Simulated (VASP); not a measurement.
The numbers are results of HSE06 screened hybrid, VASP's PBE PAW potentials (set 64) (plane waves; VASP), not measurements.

A VASP calculation is set up with these files.

**POSCAR**
```
B32N31
1
    7.2488848259     0.0000000000     0.0000000000
    0.0000000000     7.2488848259     0.0000000000
    0.0000000000     0.0000000000     7.2488848259
B N
32 31
Direct
  0.5023810238   0.0028181138   0.0025725352
  0.7490813980   0.2494456091   0.0017082018
  0.7490861982   0.0018695555   0.2492099609
  0.9994396644   0.9988623913   0.9986204634
  0.2518991943   0.2498598359   0.9980998006
  0.5013994744   0.4996348330   0.0017438044
  0.7488306956   0.7467472345   0.0026014586
  0.2518900006   0.9983189089   0.2496830002
  0.4725532688   0.2862587616   0.2859809280
  0.7749371455   0.4655151321   0.2838577736
  0.5014411092   0.0019777422   0.4993830172
  0.7749668640   0.2839960587   0.4653706205
  0.7488429623   0.0028108010   0.7465115057
  0.9987851267   0.4995250593   0.9982531713
  0.2514664639   0.7505814861   0.9986498754
  0.0042660054   0.2472361432   0.2470440055
  0.2458420041   0.5022989576   0.2469023666
  0.5014681727   0.7474900009   0.2496827869
  0.9988155216   0.9984642197   0.4993259361
  0.2458612601   0.2471398069   0.5020624084
  0.4724842401   0.4626648895   0.4623805398
  0.7490871548   0.7476552551   0.5000108322
  0.2514240644   0.9988983924   0.7503624666
  0.5014674148   0.2499043842   0.7472526153
  0.7491018827   0.5002171735   0.7474403816
  0.9987702838   0.7510036896   0.2498565097
  0.0042065444   0.5022302378   0.5020036076
  0.2519748759   0.7510099721   0.4993897283
  0.9987909757   0.2500070936   0.7507673816
  0.2519647661   0.4996164954   0.7508058541
  0.5025138176   0.7467710201   0.7465335747
  0.9994865791   0.7506683436   0.7504527994
  0.6283060433   0.1272120781   0.1270357323
  0.8809842882   0.3715359370   0.1232525184
  0.8810241081   0.1234222091   0.3713455229
  0.1280704363   0.1226532659   0.1224621576
  0.3691081035   0.3779294190   0.1229127072
  0.6230999241   0.6209485949   0.1283548505
  0.8748708411   0.8742839157   0.1246925688
  0.3691527615   0.1231549845   0.3776693573
  0.8809624615   0.6260495676   0.3777937812
  0.6231220634   0.1285372575   0.6207357290
  0.8810080534   0.3779914199   0.6258728620
  0.8748605075   0.1249225531   0.8740727045
  0.1225061230   0.6268221262   0.1224807013
  0.3761004756   0.8749015314   0.1246015541
  0.1248725564   0.3747289836   0.3745158395
  0.3692324830   0.6261505772   0.3712751919
  0.6252636346   0.8747355284   0.3745495001
  0.1225199387   0.1226883973   0.6266068836
  0.3692284730   0.3715194947   0.6258905404
  0.6284985483   0.6225564272   0.6223750952
  0.8749175085   0.8752589656   0.6244284489
  0.3761258085   0.1248472000   0.8746750443
  0.6252646142   0.3747516919   0.8745559745
  0.8749161928   0.6246538038   0.8750572073
  0.1253268393   0.8746853181   0.3745785789
  0.1280691801   0.6267812986   0.6265997009
  0.3761194799   0.8745453406   0.6244082823
  0.1253405300   0.3747287227   0.8744938726
  0.3761445233   0.6246449713   0.8742982451
  0.6254389164   0.8748245421   0.8745822846
  0.1255154298   0.8747522786   0.8745416517
```

INCAR:
```
! general
SYSTEM    =  B32N31
PREC      =  Normal
ENCUT     =  400
LREAL     =  Auto
LASPH     =  .TRUE.
ISYM      =  0
NELECT    =  253.0

! electronic loop
EDIFF     =  1E-5
NELM      =  50
NELMIN    =  4
ALGO      =  Normal

! smearing
ISMEAR    =  0
SIGMA     =  0.05

! functional
GGA       =  PE
LHFCALC   =  .TRUE.
AEXX      =  0.25
HFSCREEN  =  0.2
PRECFOCK  =  Fast

! spin
ISPIN     =  2
MAGMOM    =  63*0.0159
NUPDOWN   =  1

! ions
ISIF      =  0

! output
LWAVE     =  .FALSE.
LCHARG    =  .FALSE.
LORBIT    =  10
```

**KPOINTS**
```
Automatic mesh
0
Gamma
1 1 1
0 0 0
```

POTCAR, in this order: B N (PBE.64 set). Program: vasp_gam. Read from the step before: WAVECAR.

Output of the run:

File OSZICAR:
```
       N       E                     dE             d eps       ncg     rms          rms(c)
DAV:   1    -0.610446633932E+03   -0.61045E+03   -0.77107E+00   636   0.837E+00    0.264E+00
DAV:   2    -0.610481123574E+03   -0.34490E-01   -0.12559E-01   726   0.889E-01    0.171E+00
DAV:   3    -0.610461109676E+03    0.20014E-01   -0.12386E-02   741   0.305E-01    0.959E-01
DAV:   4    -0.610455951777E+03    0.51579E-02   -0.66925E-03   741   0.200E-01    0.539E-01
DAV:   5    -0.610454641060E+03    0.13107E-02   -0.12745E-03   723   0.939E-02    0.301E-01
DAV:   6    -0.610454215357E+03    0.42570E-03   -0.31782E-04   726   0.523E-02    0.162E-01
DAV:   7    -0.610454093912E+03    0.12144E-03   -0.94445E-05   702   0.293E-02    0.864E-02
DAV:   8    -0.610454058740E+03    0.35173E-04   -0.19298E-05   474   0.146E-02    0.482E-02
DAV:   9    -0.610454048339E+03    0.10401E-04   -0.73950E-06   429   0.930E-03    0.263E-02
DAV:  10    -0.610454045584E+03    0.27547E-05   -0.18392E-06   423   0.432E-03
   1 F= -.61045405E+03 E0= -.61045405E+03  d E =-.316317E-13  mag=     1.0000
```

OUTCAR:
```
------------------------ aborting loop because EDIFF is reached ----------------------------------------
  volume of cell :      380.90
      direct lattice vectors                 reciprocal lattice vectors
     7.248884826  0.000000000  0.000000000     0.137952254  0.000000000  0.000000000
     0.000000000  7.248884826  0.000000000     0.000000000  0.137952254  0.000000000
     0.000000000  0.000000000  7.248884826     0.000000000  0.000000000  0.137952254
  FREE ENERGIE OF THE ION-ELECTRON SYSTEM (eV)
  ---------------------------------------------------
  free  energy   TOTEN  =      -610.4540455843 eV

  energy  without entropy=     -610.4540455843  energy(sigma->0) =     -610.45404558

  exchange ACFDT corr.  =         0.00000000  see jH, gK, PRB 81, 115126

 total charge

# of ion       s       p       d       tot
------------------------------------------
    1        0.673   1.333   0.000   2.006
    2        0.677   1.351   0.000   2.028
    3        0.677   1.351   0.000   2.028
    4        0.677   1.350   0.000   2.027
    5        0.681   1.369   0.000   2.050
    6        0.676   1.350   0.000   2.027
    7        0.672   1.329   0.000   2.000
    8        0.681   1.369   0.000   2.049
    9        0.673   1.229   0.000   1.902
   10        0.666   1.213   0.000   1.879
   11        0.676   1.350   0.000   2.027
   12        0.666   1.213   0.000   1.879
   13        0.672   1.329   0.000   2.001
   14        0.681   1.368   0.000   2.049
   15        0.677   1.351   0.000   2.028
   16        0.684   1.375   0.000   2.058
   17        0.683   1.374   0.000   2.057
   18        0.676   1.350   0.000   2.027
   19        0.681   1.369   0.000   2.050
   20        0.683   1.374   0.000   2.057
   21        0.673   1.228   0.000   1.901
   22        0.677   1.352   0.000   2.029
   23        0.677   1.351   0.000   2.028
   24        0.676   1.350   0.000   2.027
   25        0.677   1.352   0.000   2.029
   26        0.681   1.369   0.000   2.049
   27        0.684   1.375   0.000   2.058
   28        0.681   1.368   0.000   2.049
   29        0.681   1.369   0.000   2.050
   30        0.681   1.368   0.000   2.049
   31        0.673   1.334   0.000   2.007
   32        0.677   1.350   0.000   2.027
   33        1.239   2.656   0.000   3.895
   34        1.235   2.733   0.000   3.967
   35        1.235   2.733   0.000   3.967
   36        1.236   2.726   0.000   3.962
   37        1.235   2.734   0.000   3.970
   38        1.238   2.650   0.000   3.888
   39        1.229   2.724   0.000   3.954
   40        1.235   2.734   0.000   3.969
   41        1.235   2.733   0.000   3.968
   42        1.238   2.650   0.000   3.888
   43        1.235   2.733   0.000   3.968
   44        1.229   2.724   0.000   3.954
   45        1.236   2.727   0.000   3.963
   46        1.229   2.723   0.000   3.952
   47        1.231   2.721   0.000   3.952
   48        1.235   2.734   0.000   3.969
   49        1.227   2.717   0.000   3.944
   50        1.236   2.727   0.000   3.964
   51        1.235   2.734   0.000   3.969
   52        1.239   2.658   0.000   3.897
   53        1.230   2.724   0.000   3.954
   54        1.229   2.723   0.000   3.953
   55        1.227   2.717   0.000   3.944
   56        1.230   2.724   0.000   3.954
   57        1.232   2.724   0.000   3.956
   58        1.236   2.726   0.000   3.962
   59        1.229   2.723   0.000   3.952
   60        1.232   2.724   0.000   3.956
   61        1.229   2.723   0.000   3.953
   62        1.232   2.690   0.000   3.921
   63        1.230   2.731   0.000   3.961
--------------------------------------------------
tot         59.892 127.065   0.000 186.956

 magnetization (x)

# of ion       s       p       d       tot
------------------------------------------
    1        0.000   0.004   0.000   0.004
    2        0.000   0.004   0.000   0.004
    3        0.000   0.004   0.000   0.004
    4        0.000   0.003   0.000   0.003
    5        0.000   0.003   0.000   0.003
    6        0.000   0.005   0.000   0.005
    7        0.000   0.004   0.000   0.005
    8        0.000   0.003   0.000   0.003
    9        0.002   0.055   0.000   0.057
   10        0.001   0.050   0.000   0.050
   11        0.000   0.005   0.000   0.005
   12        0.001   0.049   0.000   0.050
   13        0.000   0.004   0.000   0.005
   14        0.000   0.004   0.000   0.004
   15        0.000   0.002   0.000   0.003
   16        0.000   0.004   0.000   0.004
   17        0.000   0.004   0.000   0.004
   18        0.000   0.005   0.000   0.005
   19        0.000   0.004   0.000   0.004
   20        0.000   0.004   0.000   0.004
   21        0.002   0.058   0.000   0.060
   22        0.000   0.004   0.000   0.004
...
```
(Selected blocks of OUTCAR.)

The cell is charged, with a uniform compensating background. The supercell is sampled at Γ alone, which is coarse: total energies, pressure and levels can be off, energies of defects by several tenths of an eV.

The cell is a supercell with a defect, built from BN (zinc blende): vac_N, charge -2. The cell's shape comes from a PBE relaxation.
